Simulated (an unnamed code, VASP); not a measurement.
# InH in two plane-wave programs

Aim: how closely do two programs agree when they are given the same cell, functional and k mesh? The cell is generated by rule, not measured, and may not be a known phase. The cell is taken from a series of runs on this material, whose earlier steps may have relaxed, scaled, displaced or heated it; both programs get it as it stands. Other levels of theory on this material are compared in a session of their own.

Program: the unnamed code. Level of theory: plane waves, with VASP 6.6.1 beside it; PBE. Results are calculated unless marked as measured.

The structure was built from a prototype and need not be the compound's stable phase.

**1. Starting point**

The structure is cubic, space group Fm-3m (No. 225). The conventional cell has a = 5.027 Å, b = 5.027 Å, c = 5.027 Å, α = 90.00°, β = 90.00°, γ = 90.00°. Nearest to In lie 6 H at 2.51 Å. Nearest to H lie 6 In at 2.51 Å. Farther neighbours are not listed.

As a file:

```
In H
1.0
     0.00000    2.51356    2.51356
     2.51356    0.00000    2.51356
     2.51356    2.51356    0.00000
In H
1 1
Direct
  0.00000 0.00000 0.00000
  0.50000 0.50000 0.50000
```

**2. VASP: zone-centre phonons, PBE**

Second derivatives magnify differences that forces hide, and they need a tight electronic threshold.

Lines of VASP's logs that name or quote its potential files are left out.

Input file INCAR:

```
SYSTEM = InH
PREC = Accurate
ENCUT = 500
EDIFF = 1E-08
NELM = 120
ISMEAR = 1
SIGMA = 0.2
LREAL = .FALSE.
ALGO = Normal
GGA = PE
NBANDS = 13
LORBIT = 11
LWAVE = .FALSE.
LCHARG = .FALSE.
ISIF = 2
IBRION = 8
LASPH = .TRUE.
GGA_COMPAT = .FALSE.
KPAR = 2
```

Input file POSCAR:

```
InH
1.0
    0.0000000000      2.5135637442      2.5135637442
    2.5135637442      0.0000000000      2.5135637442
    2.5135637442      2.5135637442      0.0000000000
In H
1 1
Direct
    0.0000000000      0.0000000000      0.0000000000
    0.5000000000      0.5000000000      0.5000000000
```

Input file KPOINTS:

```
Automatic mesh
0
Gamma
16 16 16
0 0 0
```

Potentials, in the order of the species: In_d and H (PBE family, release 64).

Run with:

```sh
$ mpirun -np 2 vasp_std
```

Numbers of over 12 decimals in the logs are rounded to 6 here.

What it wrote:

```text
[banner, memory and clock lines left out]
running    2 mpi-ranks, on    1 nodes
 distrk:  each k-point on    1 cores,    2 groups
 distr:  one band on    1 cores,    1 groups

 POSCAR found type information on POSCAR InH
 POSCAR found :  2 types and       2 ions
 LDA part: xc-table for (Slater+PW92), standard interpolation
 POSCAR, INCAR and KPOINTS ok, starting setup
 FFT: planning ... GRIDC
 FFT: planning ... GRID_SOFT
 FFT: planning ... GRID
 WAVECAR not read
 entering main loop
       N       E                     dE             d eps       ncg     rms          rms(c)
DAV:   1     0.803801958136E+02    0.80380E+02   -0.66757E+03  3842   0.130E+03
DAV:   2    -0.882150945358E+00   -0.81262E+02   -0.78050E+02  4005   0.288E+02
DAV:   3    -0.510525745638E+01   -0.42231E+01   -0.42017E+01  4640   0.654E+01
DAV:   4    -0.520134507189E+01   -0.96088E-01   -0.96060E-01  4716   0.991E+00
DAV:   5    -0.520574499234E+01   -0.43999E-02   -0.43998E-02  5322   0.189E+00    0.288E+00
DAV:   6    -0.499423772665E+01    0.21151E+00   -0.25237E-01  5270   0.560E+00    0.127E+00
DAV:   7    -0.496623240290E+01    0.28005E-01   -0.91305E-02  5330   0.205E+00    0.476E-01
DAV:   8    -0.496686325454E+01   -0.63085E-03   -0.83760E-03  4670   0.106E+00    0.104E-01
DAV:   9    -0.496691349187E+01   -0.50237E-04   -0.11565E-04  5754   0.121E-01    0.608E-02
DAV:  10    -0.496693545200E+01   -0.21960E-04   -0.56638E-05  5056   0.113E-01    0.280E-02
DAV:  11    -0.496693700249E+01   -0.15505E-05   -0.28658E-06  4908   0.186E-02    0.107E-02
DAV:  12    -0.496693664116E+01    0.36133E-06   -0.51637E-07  5556   0.482E-03    0.845E-04
DAV:  13    -0.496693661796E+01    0.23200E-07   -0.58594E-08  4185   0.150E-03    0.656E-04
DAV:  14    -0.496693659803E+01    0.19930E-07   -0.23147E-09  2360   0.462E-04    0.150E-04
DAV:  15    -0.496693659165E+01    0.63831E-08   -0.44730E-10  2145   0.173E-04
   1 F= -.49669366E+01 E0= -.49670694E+01  d E =0.398520E-03
 Linear response reoptimize wavefunctions to high precision
DAV:   1    -0.496693659299E+01   -0.13431E-08   -0.42247E-11  2655   0.690E-05
DAV:   2    -0.496693659299E+01   -0.31832E-11   -0.11394E-11  2165   0.350E-05
 Linear response DOF=           2
 Linear response progress:
  Degree of freedom:   1/  2
       N       E                     dE             d eps       ncg     rms          rms(c)
RMM:   1    -0.228450879328E+00   -0.22845E+00   -0.15987E-01 11696   0.457E+00
RMM:   2    -0.231041820095E+00   -0.25909E-02   -0.10799E-02 15545   0.990E-01    0.574E-02
RMM:   3    -0.230862208532E+00    0.17961E-03   -0.12759E-03 16467   0.285E-01    0.197E-02
RMM:   4    -0.230603434406E+00    0.25877E-03   -0.80930E-05 17151   0.860E-02    0.153E-02
RMM:   5    -0.230487152069E+00    0.11628E-03   -0.11279E-05 16643   0.284E-02    0.554E-03
RMM:   6    -0.230437535909E+00    0.49616E-04   -0.15608E-06 16887   0.104E-02    0.862E-04
RMM:   7    -0.230447098560E+00   -0.95627E-05   -0.28892E-07 17274   0.386E-03    0.399E-04
RMM:   8    -0.230445038607E+00    0.20600E-05   -0.84946E-08 18112   0.153E-03    0.411E-04
RMM:   9    -0.230444679824E+00    0.35878E-06    0.16314E-09 18419   0.588E-04    0.694E-04
RMM:  10    -0.230445252116E+00   -0.57229E-06    0.76018E-08 17085   0.343E-04    0.147E-04
RMM:  11    -0.230444960568E+00    0.29155E-06    0.98706E-09 19046   0.156E-04    0.169E-04
RMM:  12    -0.230444733343E+00    0.22723E-06    0.15242E-08 18621   0.801E-05    0.107E-04
RMM:  13    -0.230444538031E+00    0.19531E-06    0.11740E-08 17830   0.465E-05    0.255E-05
RMM:  14    -0.230444610254E+00   -0.72223E-07    0.63589E-09 18638   0.300E-05    0.159E-05
RMM:  15    -0.230444628330E+00   -0.18076E-07    0.27944E-09 18359   0.204E-05    0.214E-06
RMM:  16    -0.230444636307E+00   -0.79770E-08    0.28305E-09 16403   0.153E-05    0.123E-06
 first order change of Fermi-energy  -0.11071E-03
 force on displaced ion       1 direction 1 :   0.347   0.000   0.000
 Linear response progress:
  Degree of freedom:   2/  2
       N       E                     dE             d eps       ncg     rms          rms(c)
RMM:   1    -0.148342134854E-01   -0.14834E-01    0.23935E-03 16742   0.536E-01
RMM:   2    -0.145729072065E-01    0.26131E-03   -0.63980E-04 14757   0.158E-01    0.544E-02
RMM:   3    -0.148539507025E-01   -0.28104E-03   -0.62118E-05 16878   0.568E-02    0.302E-02
RMM:   4    -0.153504094945E-01   -0.49646E-03   -0.27954E-05 16429   0.292E-02    0.357E-03
RMM:   5    -0.153713071872E-01   -0.20898E-04   -0.27922E-06 17757   0.114E-02    0.352E-03
RMM:   6    -0.153707005761E-01    0.60661E-06   -0.54307E-07 17812   0.389E-03    0.391E-03
RMM:   7    -0.153708328331E-01   -0.13226E-06   -0.69154E-08 18034   0.141E-03    0.280E-03
RMM:   8    -0.153684631463E-01    0.23697E-05   -0.27886E-08 16772   0.757E-04    0.246E-03
RMM:   9    -0.153685968640E-01   -0.13372E-06   -0.32914E-08 18030   0.259E-04    0.893E-04
RMM:  10    -0.153686980836E-01   -0.10122E-06    0.46342E-09 18355   0.893E-05    0.180E-04
RMM:  11    -0.153687491155E-01   -0.51032E-07   -0.60306E-10 17122   0.391E-05    0.625E-05
RMM:  12    -0.153687030278E-01    0.46088E-07    0.12956E-10 17024   0.225E-05    0.103E-04
RMM:  13    -0.153686818235E-01    0.21204E-07    0.27476E-09 17546   0.970E-06    0.112E-05
RMM:  14    -0.153686795828E-01    0.22407E-08   -0.35749E-10 15130   0.403E-06    0.392E-06
 first order change of Fermi-energy  -0.18566E-03
 force on displaced ion       2 direction 1 :   0.318   0.000   0.000
 Linear response finished
```

Parts of OUTCAR (step 2):

```text
ion  position               nearest neighbor table
   1  0.000  0.000  0.000-
   2  0.500  0.500  0.500-

  LATTYP: Found a face centered cubic cell.
 ALAT       =     5.0271274884

 Subroutine GETGRP returns: Found 48 space group operations
 (whereof 48 operations were pure point group operations)

The static configuration has the point symmetry O_h .

 Found    145 irreducible k-points:

   k-points           NKPTS =    145   k-points in BZ     NKDIM =    145   number of bands    NBANDS=     13

   dimension x,y,z NGX =    28 NGY =   28 NGZ =   28
   dimension x,y,z NGXF=    56 NGYF=   56 NGZF=   56

   ENCUT  =  500.0 eV  36.75 Ry    6.06 a.u.   6.48  6.48  6.48*2*pi/ulx,y,z

   NELECT =      14.0000    total number of electrons

 k-points in reciprocal lattice and weights: Automatic mesh
   0.00000000  0.00000000  0.00000000       0.000
   0.06250000  0.00000000  0.00000000       0.002
   0.12500000  0.00000000  0.00000000       0.002
   0.18750000  0.00000000  0.00000000       0.002
   0.25000000  0.00000000  0.00000000       0.002
   0.31250000  0.00000000  0.00000000       0.002
   0.37500000  0.00000000  0.00000000       0.002
   0.43750000  0.00000000  0.00000000       0.002
   0.50000000  0.00000000  0.00000000       0.001
[...]
-0.31250000  0.50000000  0.18750000       0.003
  -0.25000000  0.50000000  0.25000000       0.001

 average (electrostatic) potential at core
       1 -95.1474       2 -30.6938

  Total       -0.0145693     -0.0145693     -0.0145693     -0.0000000     -0.0000000      0.0000000
  in kB       -0.7349381     -0.7349381     -0.7349381     -0.0000000     -0.0000000      0.0000000
  external PRESSURE =      -0.7349381 kB  Pullay stress =       0.0000000 kB

  energy-cutoff  :      500.00
  volume of cell :       31.76
      direct lattice vectors                 reciprocal lattice vectors
     0.000000000  2.513563744  2.513563744    -0.198920756  0.198920756  0.198920756
     2.513563744  0.000000000  2.513563744     0.198920756 -0.198920756  0.198920756
     2.513563744  2.513563744  0.000000000     0.198920756  0.198920756 -0.198920756

 POSITION                                       TOTAL-FORCE (eV/Angst)
 -----------------------------------------------------------------------------------
      0.00000      0.00000      0.00000         0.000000      0.000000      0.000000
      2.51356      2.51356      2.51356         0.000000     -0.000000     -0.000000
 -----------------------------------------------------------------------------------
    total drift:                               -0.000000     -0.000000      0.000000

 Eigenvectors and eigenvalues of the dynamical matrix
 ----------------------------------------------------

   1 f  =    0.037289 THz     0.234296 2PiTHz    1.243840 cm-1     0.154216 meV
             X         Y         Z           dx          dy          dz
      0.000000  0.000000  0.000000     0.008697   -0.957730   -0.270642
      2.513564  2.513564  2.513564     0.000849   -0.093450   -0.026408

   2 f  =    0.037289 THz     0.234296 2PiTHz    1.243840 cm-1     0.154216 meV
             X         Y         Z           dx          dy          dz
      0.000000  0.000000  0.000000    -0.035531    0.270181   -0.957240
      2.513564  2.513564  2.513564    -0.003467    0.026363   -0.093402

   3 f  =    0.037289 THz     0.234296 2PiTHz    1.243840 cm-1     0.154216 meV
             X         Y         Z           dx          dy          dz
      0.000000  0.000000  0.000000     0.994601    0.018026   -0.031830
      2.513564  2.513564  2.513564     0.097048    0.001759   -0.003106

   4 f/i=    8.852028 THz    55.618935 2PiTHz  295.271886 cm-1    36.609032 meV
             X         Y         Z           dx          dy          dz
      0.000000  0.000000  0.000000     0.000000    0.000000   -0.097113
      2.513564  2.513564  2.513564     0.000000    0.000000    0.995273

   5 f/i=    8.852028 THz    55.618935 2PiTHz  295.271886 cm-1    36.609032 meV
             X         Y         Z           dx          dy          dz
      0.000000  0.000000  0.000000     0.000000   -0.097113    0.000000
      2.513564  2.513564  2.513564    -0.000000    0.995273   -0.000000

   6 f/i=    8.852028 THz    55.618935 2PiTHz  295.271886 cm-1    36.609032 meV
             X         Y         Z           dx          dy          dz
      0.000000  0.000000  0.000000     0.097113   -0.000000    0.000000
      2.513564  2.513564  2.513564    -0.995273   -0.000000    0.000000

 ELASTIC MODULI CONTR FROM IONIC RELAXATION (kBar)
 Direction    XX          YY          ZZ          XY          YZ          ZX
 --------------------------------------------------------------------------------
 XX           0.0000      0.0000      0.0000      0.0000      0.0000      0.0000
 YY           0.0000      0.0000      0.0000      0.0000      0.0000      0.0000
 ZZ           0.0000      0.0000      0.0000      0.0000      0.0000      0.0000
 XY           0.0000      0.0000      0.0000      0.0000      0.0000      0.0000
 YZ           0.0000      0.0000      0.0000      0.0000      0.0000      0.0000
 ZX           0.0000      0.0000      0.0000      0.0000      0.0000      0.0000
 --------------------------------------------------------------------------------
```

**3. The unnamed code: zone-centre phonons, PBE**

The unnamed code runs on its default PAW (the set named soft_2) files.

The same cell, functional, mesh and smearing now go to the unnamed code, which takes its cutoff from its data sets.

Input file input.yaml:

```yaml
crystal:
  lattice:
    - [0.0, 2.5135637442, 2.5135637442]
    - [2.5135637442, 0.0, 2.5135637442]
    - [2.5135637442, 2.5135637442, 0.0]
  atoms:
    - { symbol: In, position: [0.0, 0.0, 0.0] }
    - { symbol: H, position: [0.5, 0.5, 0.5] }
kpoints:
  mp_grid: { grid: [16, 16, 16] }
hamiltonian:
  xc: pbe
scf:
  occupations: { method: methfessel_paxton, width: 0.2 }
output:
  eigenvalues: true
phonons:
  method: dfpt
```

Run with:

```sh
$ dft run input.yaml --threads 4 --pin off --max-ram 7168MiB --backend cpu --events-out ev --progress --plain --runs-dir out
```

What it wrote:

```text
Engine: dft, aarch64-unknown-linux-gnu
Pseudopotentials: kind: paw
Pseudopotential: In, paw, valence charge 13, recommended cutoff 420 eV (normal), In.paw
Pseudopotential: H, paw, valence charge 1, recommended cutoff 420 eV (normal), H.paw
Functional definition: PBE
  parameter kappa = 0.804
  parameter beta = 0.066725
  exchange = pbe_x(kappa = kappa, mu = beta*pi^2/3)
  correlation = pbe_c(beta = beta)
Crystal: 2 atoms, lattice volume = 31.761 Å³
Basis set: ecut = 420 eV, 609 PW (Γ), exchange–correlation on 48×48×48 points (8 copies of the dense FFT grid, shifted against one another)
Bands: 11, of which v1, the nominal top of the filled ones, is band 7 counted from 1 (6 counted from 0)
Symmetry: 48 space group operations
k-points: 349 of 4096 (irreducible under 8 space group operations, time reversal used)
Non-local potential: In, projectors of the file, l = 0: 2, l = 1: 2, l = 2: 2, l = 3: 2
Non-local potential: H, projectors of the file, l = 0: 2, l = 1: 1
PAW form: soft (Blöchl's): semilocal exchange-correlation on the pseudo side does not see the compensation charge
PAW one-centre angular grid: In, 590 points (default); XC on 64 Gauss nodes
PAW one-centre angular grid: H, 110 points (default); XC on 64 Gauss nodes
Initial density: superposition of atomic densities (neutral atoms: chi_scale 0, normalization atom), corrected by the library's trained network
Initial wavefunctions: pseudopotential atomic-orbital guess
Functional: x = pbe(κ = 0.804, μ = 0.219515), c = pbe(β = 0.066725)
SCF iter   1: F=—  HF=-5612.741573 eV  |F-HF|=—  |Δ(HF+E_count)|=         —  Δρ=4.22e-3  dr2=6.12e-3  ethr=1.77e-3  ⟨swp⟩=4.9  Hψ=20411  notcnv=0
preconditioner: auto → none  [metal: Δε(μ)=0.133 eV  Ē_g=17.224 eV  σ=0.200 eV  W_gap=0.50  n_scr=8 (ndim 8)  ℏωp=24.7 eV  f_vac=0.000  D(μ)=0.58/eV (n_scr^D=0)  sad-step TF]
SCF iter   2: F=—  HF=-5612.739639 eV  |F-HF|=—  |Δ(HF+E_count)|=   1.93e-3  S|Δr|=    0.00e0  Δρ=2.07e-3  dr2=1.71e-3  ethr=4.37e-5  ⟨swp⟩=1.3  Hψ=6750  notcnv=0
SCF iter   3: F=—  HF=-5612.739222 eV  |F-HF|=—  |Δ(HF+E_count)|=   4.18e-4  S|Δr|=    0.00e0  Δρ=4.85e-4  dr2=4.25e-5  ethr=1.22e-5  ⟨swp⟩=1.9  Hψ=4204  notcnv=0
SCF iter   4: F=—  HF=-5612.739213 eV  |F-HF|=—  |Δ(HF+E_count)|=   9.05e-6  S|Δr|=    0.00e0  Δρ=1.29e-4  dr2=4.17e-6  ethr=3.04e-7  ⟨swp⟩=2.0  Hψ=6242  notcnv=0
SCF iter   5: F=—  HF=-5612.739212 eV  |F-HF|=—  |Δ(HF+E_count)|=   2.90e-7  S|Δr|=    0.00e0  Δρ=5.73e-5  dr2=6.08e-7  ethr=2.98e-8  ⟨swp⟩=2.0  Hψ=5754  notcnv=0
SCF iter   6: F=—  HF=-5612.739212 eV  |F-HF|=—  |Δ(HF+E_count)|=   4.52e-8  S|Δr|=    0.00e0  Δρ=2.28e-5  dr2=8.17e-8  ethr=4.34e-9  ⟨swp⟩=2.0  Hψ=6255  notcnv=0
SCF iter   7: F=—  HF=-5612.739212 eV  |F-HF|=—  |Δ(HF+E_count)|=   3.29e-8  S|Δr|=    0.00e0  Δρ=2.02e-6  dr2=5.71e-10  ethr=5.83e-10  ⟨swp⟩=2.0  Hψ=5555  notcnv=0
SCF iter   8: F=-5612.739212 eV  HF=-5612.739212 eV  |F-HF|=4.55e-12  |Δ(HF+E_count)|=  2.93e-10  S|Δr|=    0.00e0  Δρ=1.68e-7  dr2=6.50e-12  ethr=1.00e-12  ⟨swp⟩=5.1  Hψ=18178  notcnv=0
SCF 1 converged in 8 iterations: F = -5612.739212 eV  dr2 = 6.50e-12
  greatest PAW one-centre occupation: 0.983 electrons in one spin orbital (limit 2), on the In atom at site 0 (counted from 0), in its partial waves of l = 2
DFPT response loops at Γ: preconditioner auto → Kerker (q_TF=auto, 2.380 Å⁻¹) (partly filled bands, converged f_vac=0.000); β = 1.00, the filter's whole step (`scf.mixing.beta` (0.50) is not read by the response loops under this deck's `scf.mixing.preconditioner`; to damp them name `kerker` or `kerker_dos`, under which they read `scf.mixing.beta`, and type it under 1.00, their step now; both keys bind the ground state too); Broyden in place of MSR1
SCF converged after 8 iterations
Stability not checked: this state was not tested for a lower state beside it, because cold or Methfessel-Paxton smearing, or corrected tetrahedra, fill the levels in a way that the test cannot read (fill_not_monotonic; see scf.lower_state_search)
Free energy (F): -5612.739212 eV
Harris-Foulkes:  -5612.739212 eV  (|F-HF|=4.55e-12)
Internal energy: -5612.739613 eV  (E = F + TS)
E sigma→0 (E₀):  -5612.739313 eV
Entropy (-TS):   0.000400 eV (0.200 meV/atom)
Fermi energy:    8.425750 eV
--- Per-component energies (eV) ---
  E_band       = -42.429779
  E_kinetic    = 252.661975
  E_local      = -1145.950650  (includes V_loc(G=0)·N_el)
  E_nonlocal   = 367.495251
  E_hartree    = 446.169049
  E_xc         = -224.433509
  E_vxc        = -110.792293  (∫ρ·V_xc dr)
  E_paw        = -4151.812155  (= ΣΔE_a)
  E_vpaw       = -298.181297  (= ΣTr[D̂ρ^β])
  E_aug_tail   = -0.000963  (compensation charges beyond the density's cutoff)
  E_ewald      = -1156.868610
  E_smearing   = 0.000400  (= −TS)
  E_closure    = 0.000000  (closes the sum)
  Σ components = -5612.739212   (vs F -5612.739212, Δ=0.00e0)
--- Band table (eV; the first three rows and the last of 349) ---
  k-point 0: bands = [... 3 lower, -5.9665, -5.9665, -1.3095, 11.9199, 16.5562, 16.5562, 16.5562, 19.3733]
  k-point 1: bands = [... 3 lower, -5.9672, -5.9672, -1.2374, 11.6814, 16.1758, 16.4676, 16.4676, 19.0113]
  k-point 2: bands = [... 3 lower, -5.9673, -5.9673, -1.0206, 10.9872, 15.3284, 16.2498, 16.2498, 19.0343]
  k-point 348: bands = [... 3 lower, -5.9386, -5.8521, 4.9695, 6.0450, 8.0498, 8.0498, 15.9025, 20.8218]
--- Phonons (Γ-DFPT): 2 representative perturbations + reference, on 349 of 4096 k-points (Σ response iterations 6) ---
  k mesh reduced under 8 symmetry operations, with k and −k counted as one. Each operation leaves every solved perturbation unchanged. A smaller set is not used because it would not reduce the number of displacements times k-points to solve
  ASR residual: 4.346e-5 → 0.000e0 eV/Å²; symmetrization residual: 3.494e-7 eV/Å²
  ASR residual per site (eV/Å²): 4.35e-5 1.16e-6
  Γ frequencies (cm⁻¹): -298.63 -298.63 -298.63 0.00 0.00 0.00
  non-analytic LO–TO correction: not included (Born effective charges unavailable; polar crystals: no LO–TO splitting at Γ)
```

Elapsed: 6.2 s, on 4 threads of Arm Neoverse V2, shared host; peak memory 0.64 GiB.

In the SCF lines HF is the Harris–Foulkes energy and dr2 the Hartree energy of the density residual, in eV; the loop may stop once dr2 is under the threshold and the program's other checks hold. Hψ counts applications of the Hamiltonian.

**4. Differences**

Known differences besides the potentials themselves: the cutoff is 420 eV in the unnamed code and 500 eV in VASP. Total energies have different zeros and are not compared.

The two programs side by side:

| quantity | unnamed code | VASP | difference |
| --- | --- | --- | --- |
| optical mode 1 to 3 (imaginary, printed as negative) (cm⁻¹) | -298.6 | -295.3 | -3.4 |

Modes are paired by rising frequency, not by their patterns, so a pair may set unlike modes beside each other; they are those without the splitting of longitudinal modes.

**5. Outcome**

```yaml
r_m_s_difference_of_the_optical_zone_centre_modes_each_program_s_sorted_by_frequency_zone_centre_phonons_pbe: 3.4 cm⁻¹
```

In words: The r.m.s. difference of the optical zone-centre modes, each program's sorted by frequency is 3.4 cm⁻¹ (zone-centre phonons, PBE). 6 further pairs of this series are not shown here. How closely two codes agree says nothing of how well the functional describes the real material.

[Lines on the potential files, build, host, timing and source positions are cut from VASP's logs without a mark.]

[Logs are printed without paths, hosts, clocks, repeated set-up lines and the standing remarks that a program may print on its own settings, such as how far it seeks lower states.]

[Hosts, paths, dates, database ids (printed as entryN), source tags and the programs' standing remarks are cut or masked in the printed files.]

[VASP runs that did not converge can be left out without a line of their own.]
